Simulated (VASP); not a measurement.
# Si3As (P6/mmm) in VASP: further runs, part 2 of 2

VASP 6.6.1. Earlier steps stand in the parts before.

## Step 5: Relaxation of cell and atoms, PBE (species swapped into the Li3N type (P6/mmm, No. 191))

File INCAR:

```
ALGO = Fast ; EDIFF = 1E-6
EDIFFG = -0.04 ; ENCUT = 600
GGA = PE ; IBRION = 2
ISIF = 3 ; ISMEAR = 0
LASPH = True ; LCHARG = False
LREAL = False ; LWAVE = False
NELM = 100 ; NSW = 90
PREC = Accurate ; SIGMA = 0.1
```

File KPOINTS:

```
k-points
0
Gamma
  6 6 4
```

File POSCAR:

```
Si3As
1.0
    4.2022501400      0.0000000000      0.0000000000
   -2.1011250700      3.6392553700      0.0000000000
    0.0000000000      0.0000000000      4.4873625800
Si As
3 1
Direct
    0.0000000000      0.0000000000      0.5000000000
    0.3333333300      0.6666666700      0.0000000000
    0.6666666700      0.3333333300      0.0000000000
    0.0000000000      0.0000000000      0.0000000000
```

Potentials or basis: VASP PAW PBE potentials, release 64 (Si, As).

Launch:

```sh
> cat potpaw_PBE.64/Si/POTCAR potpaw_PBE.64/As/POTCAR > POTCAR
> mpirun -np 1 vasp_std > vasp.out
```

OUTCAR:

```text
EDIFF = 1E-6
   EDIFFG = -0.04
   ENCUT = 600
   GGA = PE
   IBRION = 2
   ISIF = 3
   ISMEAR = 0
   LASPH = True
   LREAL = False
   NELM = 100
   NSW = 90
   PREC = Accurate

 ion  position               nearest neighbor table
   1  0.000  0.000  0.500-   4 2.24   4 2.24
   2  0.333  0.667  0.000-   3 2.43   4 2.43   3 2.43   4 2.43   4 2.43   3 2.43
   3  0.667  0.333  0.000-   2 2.43   4 2.43   2 2.43   4 2.43   4 2.43   2 2.43
   4  0.000  0.000  0.000-   1 2.24   1 2.24   3 2.43   2 2.43   2 2.43   3 2.43   3 2.43   2 2.43

  LATTYP: Found a hexagonal cell.
 ALAT       =     4.2022501400
 C/A-ratio  =     1.0678475651

  Lattice vectors:

 A1 = (   4.2022501400,   0.0000000000,   0.0000000000)
 A2 = (  -2.1011250700,   3.6392553700,   0.0000000000)
 A3 = (   0.0000000000,   0.0000000000,   4.4873625800)

Analysis of symmetry for initial positions (statically):
=====================================================================
 Subroutine PRICEL returns:
 Original cell was already a primitive cell.

 Routine SETGRP: Setting up the symmetry group for a
 hexagonal supercell.

 Subroutine GETGRP returns: Found 24 space group operations
 (whereof 24 operations were pure point group operations)
 out of a pool of 24 trial point group operations.

The static configuration has the point symmetry D_6h.

Analysis of symmetry for dynamics (positions and initial velocities):
=====================================================================
 Subroutine PRICEL returns:
 Original cell was already a primitive cell.

 Routine SETGRP: Setting up the symmetry group for a
 hexagonal supercell.

 Subroutine GETGRP returns: Found 24 space group operations
 (whereof 24 operations were pure point group operations)
 out of a pool of 24 trial point group operations.

The dynamic configuration has the point symmetry D_6h.

 Subroutine INISYM returns: Found 24 space group operations
 (whereof 24 operations are pure point group operations),
 and found     1 'primitive' translations

----------------------------------------------------------------------------------------

                                     Primitive cell

  volume of cell :      68.6255

  direct lattice vectors                    reciprocal lattice vectors
     4.202250140  0.000000000  0.000000000     0.237967747  0.137390743  0.000000000
    -2.101125070  3.639255370  0.000000000     0.000000000  0.274781486  0.000000000
     0.000000000  0.000000000  4.487362580     0.000000000  0.000000000  0.222848050

  length of vectors
     4.202250140  4.202250136  4.487362580     0.274781486  0.274781486  0.222848050

  position of ions in fractional coordinates (direct lattice)
     0.000000000  0.000000000  0.500000000
     0.333333330  0.666666670  0.000000000
     0.666666670  0.333333330  0.000000000
     0.000000000  0.000000000  0.000000000

  ion indices of the primitive-cell ions
   primitive index   ion index
                 1           1
                 2           2
                 3           3
                 4           4

----------------------------------------------------------------------------------------

 KPOINTS: k-points

Automatic generation of k-mesh.
 Grid dimensions read from file:
 generate k-points for:    6    6    4

 Generating k-lattice:

  Cartesian coordinates                     Fractional coordinates (reciprocal lattice)
     0.039661291  0.022898457  0.000000000     0.166666667  0.000000000  0.000000000
     0.000000000  0.045796914  0.000000000     0.000000000  0.166666667  0.000000000
     0.000000000  0.000000000  0.055712012     0.000000000  0.000000000  0.250000000

  Length of vectors
     0.045796914  0.045796914  0.055712012

  Shift w.r.t. Gamma in fractional coordinates (k-lattice)
     0.000000000  0.000000000  0.000000000

 Subroutine IBZKPT returns following result:
 ===========================================

 Found     21 irreducible k-points:

 Following reciprocal coordinates:
            Coordinates               Weight
  0.000000  0.000000  0.000000      1.000000
  0.166667 -0.000000  0.000000      6.000000
  0.333333 -0.000000  0.000000      6.000000
  0.500000 -0.000000  0.000000      3.000000
  0.166667  0.166667  0.000000      6.000000
  0.333333  0.166667  0.000000     12.000000
[... 13 lines left out ...]
  0.333333  0.166667  0.500000     12.000000
  0.333333  0.333333  0.500000      2.000000
   k-points           NKPTS =     21   k-points in BZ     NKDIM =     21   number of bands    NBANDS=     12
   number of dos      NEDOS =    301   number of ions     NIONS =      4
   total plane-waves  NPLWV =  46656
   dimension x,y,z NGX =    36 NGY =   36 NGZ =   36
   dimension x,y,z NGXF=    72 NGYF=   72 NGZF=   72
   ions per type =               3   1
   NGX,Y,Z   is equivalent  to a cutoff of  14.24, 14.24, 13.34 a.u.
   NGXF,Y,Z  is equivalent  to a cutoff of  28.48, 28.48, 26.67 a.u.
 SYSTEM =  unknown system
   PREC   = accura    normal or accurate (medium, high low for compatibility)
   ISTART =      0    job   : 0-new  1-cont  2-samecut
   ICHARG =      2    charge: 1-file 2-atom 10-const
   ISPIN  =      1    spin polarized calculation?
   LNONCOLLINEAR =      F non collinear calculations
   LSORBIT =      F    spin-orbit coupling
   LASPH  =      T    aspherical Exc in radial PAW
   ENCUT  =  600.0 eV  44.10 Ry    6.64 a.u.   8.39  8.39  8.96*2*pi/ulx,y,z
   NELM   =    100;   NELMIN=  2; NELMDL= -5     # of ELM steps
   EDIFF  = 0.1E-05   stopping-criterion for ELM
   LREAL  =      F    real-space projection
   EDIFFG = -.4E-01   stopping-criterion for IOM
   NSW    =     90    number of steps for IOM
   IBRION =      2    ionic relax: 0-MD 1-quasi-New 2-CG
   NFREE  =      1    steps in history (QN), initial steepest desc. (CG)
   ISIF   =      3    stress and relaxation
   ISYM   =      2    0-nonsym 1-usesym 2-fastsym
   POTIM  = 0.5000    time-step for ionic-motion
   TEBEG  =    0.0;   TEEND  =   0.0 temperature during run
   PSTRESS=    0.0 pullay stress
   NELECT =      17.0000    total number of electrons
   NUPDOWN=      -1.0000    fix difference up-down
   EMIN   =  10.00;   EMAX   =-10.00  energy-range for DOS
   EFERMI =   0.00;   METHOD = LEGACY
   ISMEAR =     0;   SIGMA  =   0.10  broadening in eV -4-tet -1-fermi 0-gaus
   EFERMI_NEDOS =   21; number of points for ismear=-14 and -15
   IALGO  =     68    algorithm
   IMIX   =      4    mixing-type and parameters
     AMIX     =   0.40;   BMIX     =  1.00
     AMIX_MAG =   1.60;   BMIX_MAG =  1.00
  volume/ion in A,a.u.               =      17.16       115.78
  Fermi-wavevector in a.u.,A,eV,Ry     =   1.028165  1.942949 14.383021  1.057122
  Thomas-Fermi vector in A             =   2.162147
   LORBIT       =      0    0 simple, 1 ext, 2 COOP (PROOUT), +10 PAW based schemes
   GGA     = PE    functional components
   LHFCALC =     F    Hartree Fock is set to
   AEXX    =    0.0000 exact exchange contribution
   IVDW    =     0    specifies the selected vdW correction
   LEPSILON=     F    determine dielectric tensor
   LRPA    =     F    only Hartree local field effects (RPA)
 conjugate gradient relaxation of ions
 non-spin polarized calculation
 RMM-DIIS sequential band-by-band and
 Gauss-broadening in eV      SIGMA  =   0.10
  energy-cutoff  :      600.00
  volume of cell :       68.63
 maximum number of plane-waves:      2316
 NGX is ok and might be reduce to    36
   NGX = 17   NGY = 17   NGZ = 17

--------------------------------------- Ionic step        1  -------------------------------------------

 number of electron      17.0000000 magnetization

 Free energy of the ion-electron system (eV)
  ---------------------------------------------------
  ext. energy  EPLUGINS =         0.00000000
  ---------------------------------------------------
  free energy    TOTEN  =       -15.08709124 eV

  energy without entropy =      -15.06955137  energy(sigma->0) =      -15.07832131

 E-fermi :   7.8060     XC(G=0): -10.3585

 val. band max:        7.7828662085   @ k =   0.3333  -0.0000   0.2500
 cond. band min:       7.8084914064   @ k =   0.3333   0.3333   0.0000
 fundamental gap:      0.0256251979
 Fermi energy:         7.8059506867

 k-point     1 :       0.0000    0.0000    0.0000
  band No.  band energies     occupation
      1      -8.3595      2.00000
      2       0.5091      2.00000
      3       1.1155      2.00000
      4       2.0864      2.00000
      5       2.0864      2.00000
      6       3.0668      2.00000
      7       4.0598      2.00000
      8       4.0598      2.00000
      9       6.0304      2.00000
     10       8.5718      0.00000
     11      10.5062      0.00000
     12      10.5063      0.00000
[... 807 lines left out ...]
  energy  without entropy=      -16.6065921042  energy(sigma->0) =      -16.61303894

--------------------------------------- Ionic step        6  -------------------------------------------

 number of electron      17.0000002 magnetization

 Free energy of the ion-electron system (eV)
  ---------------------------------------------------
  ext. energy  EPLUGINS =         0.00000000
  ---------------------------------------------------
  free energy    TOTEN  =       -16.61955949 eV

  energy without entropy =      -16.60700398  energy(sigma->0) =      -16.61328173

 E-fermi :   4.5887     XC(G=0):  -9.1196

 val. band max:        4.5661700480   @ k =   0.1667  -0.0000   0.5000
 cond. band min:       4.6184880700   @ k =   0.1667   0.1667   0.2500
 fundamental gap:      0.0523180220
 Fermi energy:         4.5887187392

 k-point     1 :       0.0000    0.0000    0.0000
  band No.  band energies     occupation
      1      -8.8797      2.00000
      2      -2.1497      2.00000
      3      -0.9220      2.00000
      4      -0.4411      2.00000
      5       0.5172      2.00000
      6       0.5172      2.00000
      7       1.5876      2.00000
      8       2.1538      2.00000
      9       2.1538      2.00000
     10       5.1690      0.00000
     11       6.6072      0.00000
     12       6.6072      0.00000
[... 329 lines left out ...]
  FREE ENERGIE OF THE ION-ELECTRON SYSTEM (eV)
  ---------------------------------------------------
  free  energy   TOTEN  =       -16.6195594866 eV

  energy  without entropy=      -16.6070039774  energy(sigma->0) =      -16.61328173

 reached required accuracy - stopping structural energy minimisation
```

CONTCAR:

```text
Si3As
   1.00000000000000
     4.7074911438334475    0.0000000000000000    0.0000000000000000
    -2.3537455719167237    4.0768069127684701   -0.0000000000000000
     0.0000000000000000   -0.0000000000000000    4.8790668249595939
  Si              As
     3     1
Direct
     0.0000000000000000    1.0000000000000000    0.5000000000000000
     0.3333333300000021    0.6666666699999979    1.0000000000000000
     0.6666666699999979    0.3333333300000021    0.0000000000000000
     0.0000000000000000    1.0000000000000000    0.0000000000000000

  0.00000000E+00  0.00000000E+00  0.00000000E+00
  0.00000000E+00  0.00000000E+00  0.00000000E+00
  0.00000000E+00  0.00000000E+00  0.00000000E+00
  0.00000000E+00  0.00000000E+00  0.00000000E+00
```

It took 97 s on 1 thread of Intel Xeon Platinum 8488C (Sapphire Rapids), shared host; peak memory 0.21 GiB.

What came out:

```
Free energy                            : -16.6196 eV
Relaxed volume                         : 23.41 Å³/atom
Relaxed cell                           : a = 4.707 Å, b = 4.707 Å, c = 4.879 Å, α = 90.00°, β = 90.00°, γ = 120.00°
Space group after relaxing (to 0.05 Å) : P6/mmm (No. 191)
Energy gained by relaxing              : 383.1 meV/atom
Ionic steps                            : 6
Pressure after relaxing                : -0.2 GPa
Band gap on the k mesh                 : none (metal or under the smearing width)
```

Step by step:
| step | energy change (eV) | largest force (eV/Å) | pressure (GPa) | volume (Å³) |
| --- | --- | --- | --- | --- |
| 1 | 0.0000 | 0.0000 | 25.30 | 68.63 |
| 2 | -1.4347 | 0.0000 | -2.88 | 99.20 |
| 3 | -1.4944 | 0.0000 | 0.50 | 92.11 |
| 4 | -1.4954 | 0.0000 | 0.05 | 92.93 |
| 5 | -1.5324 | 0.0000 | -0.20 | 93.61 |
| 6 | -1.5325 | 0.0000 | -0.21 | 93.64 |

Final structure:
```
Si As
1.0
     4.70749    0.00000    0.00000
    -2.35375    4.07681    0.00000
     0.00000    0.00000    4.87907
Si As
3 1
Direct
  0.00000 0.00000 0.50000
  0.33333 0.66667 0.00000
  0.66667 0.33333 0.00000
  0.00000 0.00000 0.00000
```

Caveat: the volume moved by over 15 % at a fixed basis, so the end points are rough.

## Step 6: Single point, PBE (species swapped into the Li3N type (P6/mmm, No. 191))

File INCAR:

```
SYSTEM = Si3As
PREC = Accurate ; ENCUT = 520
EDIFF = 1E-6 ; ISMEAR = 0
SIGMA = 0.1 ; LREAL = .False.
LASPH = .True. ; NELM = 80
ALGO = Fast ; ISIF = 2
LWAVE = .False. ; LCHARG = .False.
GGA = PE ; NBANDS = 16
```

File KPOINTS:

```
regular mesh
0
Gamma
  6 6 4
  0 0 0
```

POSCAR is that of step 5.

Potentials or basis: VASP PAW PBE potentials, release 64 (Si, As).

Launch:

```sh
> cat potpaw_PBE.64/Si/POTCAR potpaw_PBE.64/As/POTCAR > POTCAR
> mpirun -np 1 vasp_std > vasp.out
```

Wall time 22 s (1 thread of Intel Xeon Platinum 8488C (Sapphire Rapids), shared host); peak memory 0.18 GiB.

It converged, with:

```
Free energy            : -15.0869 eV
Pressure               : 25.3 GPa
Band gap on the k mesh : none (metal or under the smearing width)
```

Stress tensor (GPa, compression positive):
```
24.78  0.00  0.00
 0.00 24.78  0.00
 0.00  0.00 26.33
```

Levels at points of the mesh, in eV from the Fermi level:
```
           k point  band 7  band 8  band 9  band 10  band 11  band 12
(0.00, 0.00, 0.00)   -3.75   -3.75   -1.78     0.77     2.70     2.70
(0.50, 0.00, 0.00)   -1.99   -0.72    1.51     1.51     3.13     3.16
(0.00, 0.00, 0.50)   -3.60   -1.49   -0.70     0.33     0.33     1.73
(0.50, 0.00, 0.50)   -0.80   -0.19    1.96     2.78     2.82     3.50
```

Caveat: so large a pressure means that the cell lies far from this level's equilibrium, or that cutoff or potentials fall short.

## Step 7: The runs side by side

```tsv
task	cell	k mesh	cutoff (eV)	gap on the mesh (eV)	pressure (GPa)	relaxed volume (Å³/atom)
single point	species swapped into the Li3N type (P6/mmm, No. 191)	12 × 12 × 10	520	none	0.1	-
relaxation of cell and atoms	relaxed from: species swapped into the Li3N type (P6/mmm, No. 191)	12 × 12 × 10	600	none	0.0	22.63
single point	species swapped into the Li3N type (P6/mmm, No. 191)	6 × 6 × 4	520	none	25.3	-
relaxation of cell and atoms	relaxed from: species swapped into the Li3N type (P6/mmm, No. 191)	6 × 6 × 4	600	none	-0.2	23.41
```

Alike in all rows: level PBE; potentials or basis VASP PAW PBE potentials, release 64 (Si, As); no spin polarisation; smearing gaussian 0.1 eV.

Caveats: so large a pressure means that the cell lies far from this level's equilibrium, or that cutoff or potentials fall short (some runs); the volume moved by over 15 % at a fixed basis, so the end points are rough (some runs).

Total energies depend on the potentials used, so only differences within one code and one set of settings carry meaning.
